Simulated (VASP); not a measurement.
# AcN (Pm-3m) in VASP: notebook

One crystal, AcN, is run at these levels: PBE; tasks: single point.

All numbers are computed with VASP 6.6.1; they aren't measurements. Logs are shortened: lines on timing, memory, paths and dates and some standing lists are left out, and cuts for length are marked.

## 1. The crystal as given

Symmetry: Pm-3m, No. 221, cubic system. Conventional cell: a = 3.299 Å, b = 3.299 Å, c = 3.299 Å, α = 90.00°, β = 90.00°, γ = 90.00°. Around Ac (site symmetry m-3m) lie 8 N at 2.86 Å. Around N (site symmetry m-3m) lie 8 Ac at 2.86 Å.

The cell comes from a database or a generator and needn't be the stable form of this composition.

## 2. Single point, PBE, non-collinear spin, zero start, spin-orbit coupling

Input file INCAR:

```
PREC = Accurate
ENCUT = 520
EDIFF = 1E-6
ISMEAR = 0
SIGMA = 0.05
LREAL = False
LASPH = True
NELM = 150
ALGO = Fast
ISIF = 2
LWAVE = False
LCHARG = False
MAGMOM = 0 0 0 0 0 0
LORBIT = 11
LSORBIT = True
GGA_COMPAT = False
LORBMOM = True
LMAXMIX = 6
GGA = PE
NBANDS = 28
```

Input file KPOINTS:

```
regular mesh
0
Gamma
  10 10 10
```

Input file POSCAR:

```
AcN
1.0
    3.2994000243      0.0000000000      0.0000000000
    0.0000000000      3.2994000243      0.0000000000
    0.0000000000      0.0000000000      3.2994000243
Ac N
1 1
Direct
    0.0000000000      0.0000000000      0.0000000000
    0.5000000000      0.5000000000      0.5000000000
```

Potentials or basis: VASP PAW PBE potentials, release 64 (Ac, N).

Started as:

```console
$ cat potpaw_PBE.64/Ac/POTCAR potpaw_PBE.64/N/POTCAR > POTCAR
$ mpirun -np 1 vasp_ncl > vasp.out
```

OUTCAR:

```text
PREC = Accurate
   ENCUT = 520
   EDIFF = 1E-6
   ISMEAR = 0
   LREAL = False
   LASPH = True
   NELM = 150
   ISIF = 2
   LORBIT = 11
   LSORBIT = True
   GGA = PE

 ion  position               nearest neighbor table
   1  0.000  0.000  0.000-
   2  0.500  0.500  0.500-

  LATTYP: Found a simple cubic cell.
 ALAT       =     3.2994000243

  Lattice vectors:

 A1 = (   3.2994000243,   0.0000000000,   0.0000000000)
 A2 = (   0.0000000000,   3.2994000243,   0.0000000000)
 A3 = (   0.0000000000,   0.0000000000,   3.2994000243)

Analysis of symmetry for initial positions (statically):
=====================================================================
 Subroutine PRICEL returns:
 Original cell was already a primitive cell.

 Routine SETGRP: Setting up the symmetry group for a
 simple cubic supercell.

 Subroutine GETGRP returns: Found 48 space group operations
 (whereof 48 operations were pure point group operations)
 out of a pool of 48 trial point group operations.

The static configuration has the point symmetry O_h .

Analysis of symmetry for dynamics (positions and initial velocities):
=====================================================================
 Subroutine PRICEL returns:
 Original cell was already a primitive cell.

 Routine SETGRP: Setting up the symmetry group for a
 simple cubic supercell.

 Subroutine GETGRP returns: Found 48 space group operations
 (whereof 48 operations were pure point group operations)
 out of a pool of 48 trial point group operations.

The dynamic configuration has the point symmetry O_h .

Analysis of structural, dynamic, and magnetic symmetry:
=====================================================================
 Subroutine PRICEL returns:
 Original cell was already a primitive cell.

 Routine SETGRP: Setting up the symmetry group for a
 simple cubic supercell.

 Subroutine GETGRP returns: Found 48 space group operations
 (whereof 48 operations were pure point group operations)
 out of a pool of 48 trial point group operations.

The overall configuration has the point symmetry O_h .

 Subroutine INISYM returns: Found 48 space group operations
 (whereof 48 operations are pure point group operations),
 and found     1 'primitive' translations

----------------------------------------------------------------------------------------

                                     Primitive cell

  volume of cell :      35.9174

  direct lattice vectors                    reciprocal lattice vectors
     3.299400024  0.000000000  0.000000000     0.303085407  0.000000000  0.000000000
     0.000000000  3.299400024  0.000000000     0.000000000  0.303085407  0.000000000
     0.000000000  0.000000000  3.299400024     0.000000000  0.000000000  0.303085407

  length of vectors
     3.299400024  3.299400024  3.299400024     0.303085407  0.303085407  0.303085407

  position of ions in fractional coordinates (direct lattice)
     0.000000000  0.000000000  0.000000000
     0.500000000  0.500000000  0.500000000

  ion indices of the primitive-cell ions
   primitive index   ion index
                 1           1
                 2           2

----------------------------------------------------------------------------------------

 KPOINTS: regular mesh

Automatic generation of k-mesh.
 Grid dimensions read from file:
 generate k-points for:   10   10   10

 Generating k-lattice:

  Cartesian coordinates                     Fractional coordinates (reciprocal lattice)
     0.030308541  0.000000000  0.000000000     0.100000000  0.000000000  0.000000000
[... 107 lines left out ...]
  ---------------------------------------------------
  ext. energy  EPLUGINS =         0.00000000
  ---------------------------------------------------
  free energy    TOTEN  =       -15.19281000 eV

  energy without entropy =      -15.19238162  energy(sigma->0) =      -15.19259581

 E-fermi :   8.4333     XC(G=0): -11.5493

 val. band max:        8.3426490890   @ k =   0.1000   0.0000   0.0000
 cond. band min:       8.4371146293   @ k =   0.1000   0.1000   0.0000
 fundamental gap:      0.0944655403
 Fermi energy:         8.4332820263

 k-point     1 :       0.0000    0.0000    0.0000
  band No.  band energies     occupation
      1     -26.3259      1.00000
      2     -26.3259      1.00000
      3      -9.1940      1.00000
      4      -9.1940      1.00000
      5      -4.0807      1.00000
      6      -4.0807      1.00000
[... 733 lines left out ...]
     27      14.6519      0.00000
     28      14.6564      0.00000

 [... further k-points ...]

------------------------ aborting loop because EDIFF is reached ----------------------------------------

  FORCE on cell =-STRESS in cart. coord.  units (eV):
  Direction    XX          YY          ZZ          XY          YZ          ZX
  --------------------------------------------------------------------------------------
  -------------------------------------------------------------------------------------
  Total       -0.0044095     -0.0044095     -0.0044095     -0.0000000     -0.0000000     -0.0000000
  in kB       -0.1966956     -0.1966956     -0.1966956     -0.0000000     -0.0000000     -0.0000000
  external PRESSURE =      -0.1966956 kB  Pullay stress =       0.0000000 kB

 VOLUME and BASIS-vectors are now :
 -----------------------------------------------------------------------------
  energy-cutoff  :      520.00
  volume of cell :       35.92
      direct lattice vectors                 reciprocal lattice vectors
     3.299400024  0.000000000  0.000000000     0.303085407  0.000000000  0.000000000
     0.000000000  3.299400024  0.000000000     0.000000000  0.303085407  0.000000000
     0.000000000  0.000000000  3.299400024     0.000000000  0.000000000  0.303085407

 POSITION                                       TOTAL-FORCE (eV/Angst)
 -----------------------------------------------------------------------------------
      0.00000      0.00000      0.00000         0.000000      0.000000      0.000000
      1.64970      1.64970      1.64970         0.000000      0.000000      0.000000
 -----------------------------------------------------------------------------------
    total drift:                                0.000000      0.000000      0.000000

  FREE ENERGIE OF THE ION-ELECTRON SYSTEM (eV)
  ---------------------------------------------------
  free  energy   TOTEN  =       -15.1928099961 eV

  energy  without entropy=      -15.1923816227  energy(sigma->0) =      -15.19259581

 orbital moment (x)

 # of ion     p       d       f       tot
 ------------------------------------------------
  1        -0.000   0.000  -0.000  -0.000
  2        -0.000   0.000   0.000  -0.000
 ------------------------------------------------
           -0.000   0.000  -0.000  -0.000

 orbital moment (y)

 # of ion     p       d       f       tot
 ------------------------------------------------
  1         0.000   0.000  -0.000  -0.000
  2         0.000   0.000   0.000   0.000
 ------------------------------------------------
            0.000   0.000  -0.000  -0.000

 orbital moment (z)

 # of ion     p       d       f       tot
 ------------------------------------------------
  1         0.000  -0.000   0.000  -0.000
  2         0.000   0.000   0.000   0.000
 ------------------------------------------------
            0.000  -0.000   0.000  -0.000

 Spin-Orbit-Coupling matrix elements

 Ion:    1  E_soc:     -3.6974969
 l=   1
     0.0000000    -0.6121303    -0.6121303
    -0.6121303     0.0000000    -0.6121303
    -0.6121303    -0.6121303     0.0000000
 l=   2
     0.0000000    -0.0011160     0.0000000    -0.0011160    -0.0028144
    -0.0011160     0.0000000    -0.0021108    -0.0011160    -0.0007036
     0.0000000    -0.0021108     0.0000000    -0.0021108     0.0000000
    -0.0011160    -0.0011160    -0.0021108     0.0000000    -0.0007036
    -0.0028144    -0.0007036     0.0000000    -0.0007036     0.0000000
 l=   3
     0.0000000    -0.0000342     0.0000000     0.0000000     0.0000000    -0.0000014    -0.0001122
    -0.0000342     0.0000000    -0.0000570     0.0000000    -0.0000570    -0.0000912    -0.0000342
     0.0000000    -0.0000570     0.0000000    -0.0000809     0.0000147    -0.0000152     0.0000000
     0.0000000     0.0000000    -0.0000809     0.0000000    -0.0000809     0.0000000     0.0000000
     0.0000000    -0.0000570     0.0000147    -0.0000809     0.0000000    -0.0000152     0.0000000
    -0.0000014    -0.0000912    -0.0000152     0.0000000    -0.0000152     0.0000000    -0.0000014
    -0.0001122    -0.0000342     0.0000000     0.0000000     0.0000000    -0.0000014     0.0000000

 Ion:    2  E_soc:     -0.0004574
 l=   1
     0.0000000    -0.0000762    -0.0000762
    -0.0000762     0.0000000    -0.0000762
    -0.0000762    -0.0000762     0.0000000
 l=   2
     0.0000000     0.0000000     0.0000000     0.0000000     0.0000000
     0.0000000     0.0000000     0.0000000     0.0000000     0.0000000
     0.0000000     0.0000000     0.0000000     0.0000000     0.0000000
     0.0000000     0.0000000     0.0000000     0.0000000     0.0000000
     0.0000000     0.0000000     0.0000000     0.0000000     0.0000000
 l=   3
     0.0000000     0.0000000     0.0000000     0.0000000     0.0000000     0.0000000     0.0000000
     0.0000000     0.0000000     0.0000000     0.0000000     0.0000000     0.0000000     0.0000000
     0.0000000     0.0000000     0.0000000     0.0000000     0.0000000     0.0000000     0.0000000
     0.0000000     0.0000000     0.0000000     0.0000000     0.0000000     0.0000000     0.0000000
     0.0000000     0.0000000     0.0000000     0.0000000     0.0000000     0.0000000     0.0000000
     0.0000000     0.0000000     0.0000000     0.0000000     0.0000000     0.0000000     0.0000000
     0.0000000     0.0000000     0.0000000     0.0000000     0.0000000     0.0000000     0.0000000

 total charge

# of ion       s       p       d       f       tot
--------------------------------------------------
    1        2.072   5.613   0.616   0.217   8.518
    2        1.247   2.318   0.000   0.000   3.565
--------------------------------------------------
tot          3.319   7.931   0.616   0.217  12.083

 magnetization (x)

# of ion       s       p       d       f       tot
--------------------------------------------------
    1        0.000   0.000  -0.000   0.000   0.000
    2       -0.000   0.000   0.000   0.000   0.000
--------------------------------------------------
tot          0.000   0.000  -0.000   0.000   0.000

 magnetization (y)

# of ion       s       p       d       f       tot
--------------------------------------------------
    1        0.000   0.000  -0.000  -0.000   0.000
    2       -0.000   0.000   0.000   0.000   0.000
--------------------------------------------------
tot          0.000   0.000  -0.000  -0.000   0.000

 magnetization (z)

# of ion       s       p       d       f       tot
--------------------------------------------------
    1        0.000   0.000  -0.000  -0.000   0.000
    2       -0.000   0.000   0.000   0.000   0.000
--------------------------------------------------
tot          0.000   0.000  -0.000  -0.000   0.000
```

Wall time 3.7 min (1 thread of AMD EPYC 9R14 (Zen 4), shared host); peak memory 0.29 GiB.

Results:

- Free energy: -15.1928 eV
- Pressure: 0.0 GPa
- Net moment: 0.00 μB per cell
- Valence electrons inside the program's atomic spheres: Ac 8.52; N 3.56

Moments on the atoms (μB; x, y, z):
```
Ac  0.00 0.00 0.00
N   0.00 0.00 0.00
```

(Continued in part 2 of 2.)
